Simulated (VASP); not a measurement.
# ThAs (Fm-3m) in VASP: notebook

The runs below take ThAs through single point, with PBE.

Program: VASP 6.6.1. These are calculated values, not measurements. Logs are shortened: lines on timing, memory, paths and dates and some standing lists are left out, and cuts for length are marked.

### 1 The crystal as given

The structure is cubic, space group Fm-3m (No. 225). The conventional cell has a = 6.011 Å, b = 6.011 Å, c = 6.011 Å, α = 90.00°, β = 90.00°, γ = 90.00°. Th (site symmetry m-3m) has 6 As at 3.01 Å as nearest neighbours. As (site symmetry m-3m) has 6 Th at 3.01 Å as nearest neighbours.

The cell comes from a database or a generator and needn't be the stable form of this composition.

### 2 Single point, PBE

INCAR

```
SYSTEM = ThAs
PREC     = Accurate       ! precision mode
ENCUT    = 520            ! plane-wave cutoff, eV
EDIFF    = 1E-6           ! SCF threshold, eV
ISMEAR   = 0              ! smearing method
SIGMA    = 0.1            ! smearing width, eV
LREAL    = .False.        ! projectors in reciprocal space
LASPH    = .True.         ! aspherical terms in the spheres
NELM     = 80             ! most SCF steps
ALGO     = Normal         ! electronic algorithm
ISIF     = 2              ! what is computed and relaxed
LWAVE    = .False.        ! write WAVECAR
LCHARG   = .False.        ! write CHGCAR
GGA      = PE             ! functional
NBANDS   = 16             ! bands
```

KPOINTS

```
Automatic mesh
0
Gamma
  6 6 6
  0 0 0
```

POSCAR

```
ThAs
1.0
    0.0000000000      3.0053908633      3.0053908633
    3.0053908633      0.0000000000      3.0053908633
    3.0053908633      3.0053908633      0.0000000000
Th As
1 1
Direct
    0.5000000000      0.5000000000      0.5000000000
    0.0000000000      0.0000000000      0.0000000000
```

Potentials or basis: VASP PAW PBE potentials, release 64 (Th, As).

The run is started by

```
cat potpaw_PBE.64/Th/POTCAR potpaw_PBE.64/As/POTCAR > POTCAR
mpirun -np 1 vasp_std > vasp.out
```

OUTCAR:

```text
SYSTEM = ThAs
   PREC = Accurate
   ENCUT = 520
   EDIFF = 1E-6
   ISMEAR = 0
   LREAL = .False.
   LASPH = .True.
   NELM = 80
   ISIF = 2
   GGA = PE

 ion  position               nearest neighbor table
   1  0.500  0.500  0.500-   2 3.01   2 3.01   2 3.01   2 3.01   2 3.01   2 3.01
   2  0.000  0.000  0.000-   1 3.01   1 3.01   1 3.01   1 3.01   1 3.01   1 3.01

  LATTYP: Found a face centered cubic cell.
 ALAT       =     6.0107817266

  Lattice vectors:

 A1 = (   0.0000000000,   3.0053908633,   3.0053908633)
 A2 = (   3.0053908633,   0.0000000000,   3.0053908633)
 A3 = (   3.0053908633,   3.0053908633,   0.0000000000)

Analysis of symmetry for initial positions (statically):
=====================================================================
 Subroutine PRICEL returns:
 Original cell was already a primitive cell.

 Routine SETGRP: Setting up the symmetry group for a
 face centered cubic supercell.

 Subroutine GETGRP returns: Found 48 space group operations
 (whereof 48 operations were pure point group operations)
 out of a pool of 48 trial point group operations.

The static configuration has the point symmetry O_h .

Analysis of symmetry for dynamics (positions and initial velocities):
=====================================================================
 Subroutine PRICEL returns:
 Original cell was already a primitive cell.

 Routine SETGRP: Setting up the symmetry group for a
 face centered cubic supercell.

 Subroutine GETGRP returns: Found 48 space group operations
 (whereof 48 operations were pure point group operations)
 out of a pool of 48 trial point group operations.

The dynamic configuration has the point symmetry O_h .

 Subroutine INISYM returns: Found 48 space group operations
 (whereof 48 operations are pure point group operations),
 and found     1 'primitive' translations

----------------------------------------------------------------------------------------

                                     Primitive cell

  volume of cell :      54.2916

  direct lattice vectors                    reciprocal lattice vectors
     0.000000000  3.005390863  3.005390863    -0.166367711  0.166367711  0.166367711
     3.005390863  0.000000000  3.005390863     0.166367711 -0.166367711  0.166367711
     3.005390863  3.005390863  0.000000000     0.166367711  0.166367711 -0.166367711

  length of vectors
     4.250264519  4.250264519  4.250264519     0.288157329  0.288157329  0.288157329

  position of ions in fractional coordinates (direct lattice)
     0.500000000  0.500000000  0.500000000
     0.000000000  0.000000000  0.000000000

  ion indices of the primitive-cell ions
   primitive index   ion index
                 1           1
                 2           2

----------------------------------------------------------------------------------------

 KPOINTS: Automatic mesh

Automatic generation of k-mesh.
 Grid dimensions read from file:
 generate k-points for:    6    6    6

 Generating k-lattice:

  Cartesian coordinates                     Fractional coordinates (reciprocal lattice)
    -0.027727952  0.027727952  0.027727952     0.166666667  0.000000000  0.000000000
     0.027727952 -0.027727952  0.027727952     0.000000000  0.166666667  0.000000000
     0.027727952  0.027727952 -0.027727952     0.000000000  0.000000000  0.166666667

  Length of vectors
     0.048026222  0.048026222  0.048026222

  Shift w.r.t. Gamma in fractional coordinates (k-lattice)
     0.000000000  0.000000000  0.000000000

 Subroutine IBZKPT returns following result:
 ===========================================

 Found     16 irreducible k-points:

 Following reciprocal coordinates:
            Coordinates               Weight
  0.000000  0.000000  0.000000      1.000000
  0.166667  0.000000  0.000000      8.000000
  0.333333  0.000000  0.000000      8.000000
  0.500000  0.000000  0.000000      4.000000
  0.166667  0.166667  0.000000      6.000000
  0.333333  0.166667  0.000000     24.000000
[... 8 lines left out ...]
 -0.333333  0.333333  0.166667     24.000000
 -0.333333  0.500000  0.166667     12.000000
   k-points           NKPTS =     16   k-points in BZ     NKDIM =     16   number of bands    NBANDS=     16
   number of dos      NEDOS =    301   number of ions     NIONS =      2
   total plane-waves  NPLWV =  32768
   dimension x,y,z NGX =    32 NGY =   32 NGZ =   32
   dimension x,y,z NGXF=    64 NGYF=   64 NGZF=   64
   ions per type =               1   1
   NGX,Y,Z   is equivalent  to a cutoff of  12.52, 12.52, 12.52 a.u.
   NGXF,Y,Z  is equivalent  to a cutoff of  25.03, 25.03, 25.03 a.u.
 SYSTEM =  ThAs
   PREC   = accura    normal or accurate (medium, high low for compatibility)
   ISTART =      0    job   : 0-new  1-cont  2-samecut
   ICHARG =      2    charge: 1-file 2-atom 10-const
   ISPIN  =      1    spin polarized calculation?
   LNONCOLLINEAR =      F non collinear calculations
   LSORBIT =      F    spin-orbit coupling
   LASPH  =      T    aspherical Exc in radial PAW
   ENCUT  =  520.0 eV  38.22 Ry    6.18 a.u.   7.90  7.90  7.90*2*pi/ulx,y,z
   NELM   =     80;   NELMIN=  2; NELMDL= -5     # of ELM steps
   EDIFF  = 0.1E-05   stopping-criterion for ELM
   LREAL  =      F    real-space projection
   EDIFFG = 0.1E-04   stopping-criterion for IOM
   NSW    =      0    number of steps for IOM
   IBRION =     -1    ionic relax: 0-MD 1-quasi-New 2-CG
   NFREE  =      0    steps in history (QN), initial steepest desc. (CG)
   ISIF   =      2    stress and relaxation
   ISYM   =      2    0-nonsym 1-usesym 2-fastsym
   POTIM  = 0.5000    time-step for ionic-motion
   TEBEG  =    0.0;   TEEND  =   0.0 temperature during run
   PSTRESS=    0.0 pullay stress
   NELECT =      17.0000    total number of electrons
   NUPDOWN=      -1.0000    fix difference up-down
   EMIN   =  10.00;   EMAX   =-10.00  energy-range for DOS
   EFERMI =   0.00;   METHOD = LEGACY
   ISMEAR =     0;   SIGMA  =   0.10  broadening in eV -4-tet -1-fermi 0-gaus
   EFERMI_NEDOS =   21; number of points for ismear=-14 and -15
   IALGO  =     38    algorithm
   IMIX   =      4    mixing-type and parameters
     AMIX     =   0.40;   BMIX     =  1.00
     AMIX_MAG =   1.60;   BMIX_MAG =  1.00
  volume/ion in A,a.u.               =      27.15       183.19
  Fermi-wavevector in a.u.,A,eV,Ry     =   1.111681  2.100772 16.814551  1.235835
  Thomas-Fermi vector in A             =   2.248247
   LORBIT       =      0    0 simple, 1 ext, 2 COOP (PROOUT), +10 PAW based schemes
   GGA     = PE    functional components
   LHFCALC =     F    Hartree Fock is set to
   AEXX    =    0.0000 exact exchange contribution
   IVDW    =     0    specifies the selected vdW correction
   LEPSILON=     F    determine dielectric tensor
   LRPA    =     F    only Hartree local field effects (RPA)
 non-spin polarized calculation
 Gauss-broadening in eV      SIGMA  =   0.10
  energy-cutoff  :      520.00
  volume of cell :       54.29
 maximum number of plane-waves:      1484
   NGX = 15   NGY = 15   NGZ = 15

 number of electron      16.9999999 magnetization

 Free energy of the ion-electron system (eV)
  ---------------------------------------------------
  ext. energy  EPLUGINS =         0.00000000
  ---------------------------------------------------
  free energy    TOTEN  =       -14.92525655 eV

  energy without entropy =      -14.92225754  energy(sigma->0) =      -14.92375704

 E-fermi :   6.9350     XC(G=0): -10.4241

 val. band max:        6.8475886504   @ k =   0.1667   0.0000   0.0000
 cond. band min:       6.9684855594   @ k =   0.0000   0.0000   0.0000
 fundamental gap:      0.1208969090
 Fermi energy:         6.9349518882

 k-point     1 :       0.0000    0.0000    0.0000
  band No.  band energies     occupation
      1     -33.1212      2.00000
      2     -10.8490      2.00000
      3     -10.8490      2.00000
      4     -10.8490      2.00000
      5      -4.7316      2.00000
      6       5.2784      2.00000
[... 8 lines left out ...]
     15       8.9438      0.00000
     16       9.2462      0.00000

 k-point     2 :       0.1667    0.0000    0.0000
  band No.  band energies     occupation
      1     -33.1143      2.00000
      2     -11.0777      2.00000
      3     -10.8613      2.00000
      4     -10.8613      2.00000
      5      -4.2832      2.00000
      6       4.0502      2.00000
[... 8 lines left out ...]
     15       9.2550      0.00000
     16       9.3606      0.00000

 k-point     3 :       0.3333    0.0000    0.0000
  band No.  band energies     occupation
      1     -33.1006      2.00000
      2     -11.4760      2.00000
      3     -10.8856      2.00000
      4     -10.8856      2.00000
      5      -3.3589      2.00000
      6       2.4187      2.00000
[... 8 lines left out ...]
     15       9.2725      0.00000
     16       9.7113      0.00000

 k-point     4 :       0.5000    0.0000    0.0000
  band No.  band energies     occupation
      1     -33.0937      2.00000
      2     -11.6533      2.00000
      3     -10.8976      2.00000
      4     -10.8976      2.00000
      5      -2.8414      2.00000
      6       1.6907      2.00000
[... 8 lines left out ...]
     15       9.2813      0.00000
     16      10.0641      0.00000

 k-point     5 :       0.1667    0.1667    0.0000
  band No.  band energies     occupation
      1     -33.1121      2.00000
      2     -11.0567      2.00000
      3     -10.9073      2.00000
      4     -10.9073      2.00000
      5      -4.2270      2.00000
      6       3.4918      2.00000
[... 8 lines left out ...]
     15       9.3007      0.00000
     16       9.3872      0.00000

 k-point     6 :       0.3333    0.1667    0.0000
  band No.  band energies     occupation
      1     -33.1006      2.00000
      2     -11.3383      2.00000
      3     -10.9484      2.00000
      4     -10.9415      2.00000
      5      -3.7031      2.00000
      6       2.8129      2.00000
[... 8 lines left out ...]
     15       9.2629      0.00000
     16       9.6184      0.00000
[... 115 lines left out ...]
 k-point    13 :       0.5000    0.5000    0.0000
  band No.  band energies     occupation
      1     -33.0844      2.00000
      2     -11.4250      2.00000
      3     -11.0796      2.00000
      4     -11.0796      2.00000
      5      -4.2057      2.00000
      6       4.6863      2.00000
[... 8 lines left out ...]
     15       9.5217      0.00000
     16      10.0998      0.00000

 k-point    14 :       0.5000    0.3333    0.1667
  band No.  band energies     occupation
      1     -33.0914      2.00000
      2     -11.4043      2.00000
      3     -11.1043      2.00000
      4     -10.9726      2.00000
      5      -3.5712      2.00000
      6       2.8873      2.00000
[... 8 lines left out ...]
     15       9.1809      0.00000
     16       9.9483      0.00000

 k-point    15 :      -0.3333    0.3333    0.1667
  band No.  band energies     occupation
      1     -33.0868      2.00000
      2     -11.4168      2.00000
      3     -11.1701      2.00000
      4     -11.0211      2.00000
      5      -3.5072      2.00000
      6       2.8956      2.00000
[... 8 lines left out ...]
     15       9.1301      0.00000
     16      10.0987      0.00000

 k-point    16 :      -0.3333    0.5000    0.1667
  band No.  band energies     occupation
      1     -33.0845      2.00000
      2     -11.3412      2.00000
      3     -11.1686      2.00000
      4     -11.1278      2.00000
      5      -3.8382      2.00000
      6       3.7297      2.00000
[... 8 lines left out ...]
     15       9.1362      0.00000
     16      10.2146      0.00000

------------------------ aborting loop because EDIFF is reached ----------------------------------------

  FORCE on cell =-STRESS in cart. coord.  units (eV):
  Direction    XX          YY          ZZ          XY          YZ          ZX
  --------------------------------------------------------------------------------------
  -------------------------------------------------------------------------------------
  Total        0.0469329      0.0469329      0.0469329      0.0000000      0.0000000      0.0000000
  in kB        1.3850175      1.3850175      1.3850175      0.0000000      0.0000000      0.0000000
  external PRESSURE =       1.3850175 kB  Pullay stress =       0.0000000 kB

 VOLUME and BASIS-vectors are now :
 -----------------------------------------------------------------------------
  energy-cutoff  :      520.00
  volume of cell :       54.29
      direct lattice vectors                 reciprocal lattice vectors
     0.000000000  3.005390863  3.005390863    -0.166367711  0.166367711  0.166367711
     3.005390863  0.000000000  3.005390863     0.166367711 -0.166367711  0.166367711
     3.005390863  3.005390863  0.000000000     0.166367711  0.166367711 -0.166367711

 POSITION                                       TOTAL-FORCE (eV/Angst)
 -----------------------------------------------------------------------------------
      3.00539      3.00539      3.00539         0.000000      0.000000      0.000000
      0.00000      0.00000      0.00000        -0.000000     -0.000000     -0.000000
 -----------------------------------------------------------------------------------
    total drift:                                0.000000     -0.000000      0.000000

  FREE ENERGIE OF THE ION-ELECTRON SYSTEM (eV)
  ---------------------------------------------------
  free  energy   TOTEN  =       -14.9252565451 eV

  energy  without entropy=      -14.9222575355  energy(sigma->0) =      -14.92375704
```

Wall time 12 s (1 thread of Intel Xeon 6975P-C (Granite Rapids), shared host); peak memory 0.18 GiB.

Results:

| Item | Value |
| --- | --- |
| Free energy | -14.9253 eV |
| Pressure | 0.1 GPa |
| Band gap on the k mesh | none (metal or under the smearing width) |

Levels at points of the mesh, in eV from the Fermi level:
| k point | band 5 | band 6 | band 7 | band 8 | band 9 | band 10 | band 11 | band 12 |
| --- | --- | --- | --- | --- | --- | --- | --- | --- |
| (0.00, 0.00, 0.00) | -11.67 | -1.66 | -1.66 | -1.66 | 0.03 | 0.03 | 0.03 | 1.00 |
| (0.50, 0.00, 0.00) | -9.78 | -5.24 | -3.44 | -3.44 | 0.81 | 1.34 | 1.34 | 1.99 |
| (0.50, 0.50, 0.00) | -11.14 | -2.25 | -2.00 | -1.69 | -1.69 | 1.61 | 1.67 | 1.86 |

Caveat: spin-orbit coupling is left out, which moves the levels of the heavy elements.

### 3 Single point, PBE

This run uses another cell than the first one, of 27.04 Å³/atom, 0.996 times its volume.

INCAR

```
SYSTEM = ThAs
  PREC = Accurate
  ENCUT = 520
  EDIFF = 1E-6
  ISMEAR = 0
  SIGMA = 0.1
  LREAL = .FALSE.
  LASPH = .TRUE.
  NELM = 100
  ALGO = Fast
  ISIF = 2
  LWAVE = .FALSE.
  LCHARG = .FALSE.
  GGA = PE
  NBANDS = 16
```

KPOINTS

```
regular mesh
0
G
  12 12 12
  0 0 0
```

POSCAR

```
ThAs
1.0
    0.0000000000      3.0013783207      3.0013783207
    3.0013783207      0.0000000000      3.0013783207
    3.0013783207      3.0013783207      0.0000000000
Th As
1 1
Direct
    0.5000000000      0.5000000000      0.5000000000
    0.0000000000      0.0000000000      0.0000000000
```

Potentials or basis: VASP PAW PBE potentials, release 64 (Th, As).

The run is started by

```
cat potpaw_PBE.64/Th/POTCAR potpaw_PBE.64/As/POTCAR > POTCAR
mpirun -np 1 vasp_std > vasp.out
```

Wall time 79 s (1 thread of Intel Xeon 6975P-C (Granite Rapids), shared host); peak memory 0.24 GiB.

It converged, with:

```
Free energy            : -14.9186 eV
Pressure               : 0.5 GPa
Band gap on the k mesh : none (metal or under the smearing width)
```

Levels at points of the mesh, in eV from the Fermi level:
```csv
k point,band 4,band 5,band 6,band 7,band 8,band 9,band 10,band 11,band 12,band 13
"(0.00, 0.00, 0.00)",-17.69,-11.60,-1.58,-1.58,-1.58,0.12,0.12,0.12,1.09,1.24
"(0.50, 0.00, 0.00)",-17.73,-9.69,-5.18,-3.37,-3.37,0.89,1.44,1.44,2.09,2.09
"(0.50, 0.50, 0.00)",-17.92,-11.08,-2.16,-1.93,-1.61,-1.61,1.70,1.77,1.96,1.96
```

Caveat: spin-orbit coupling is left out, which moves the levels of the heavy elements.
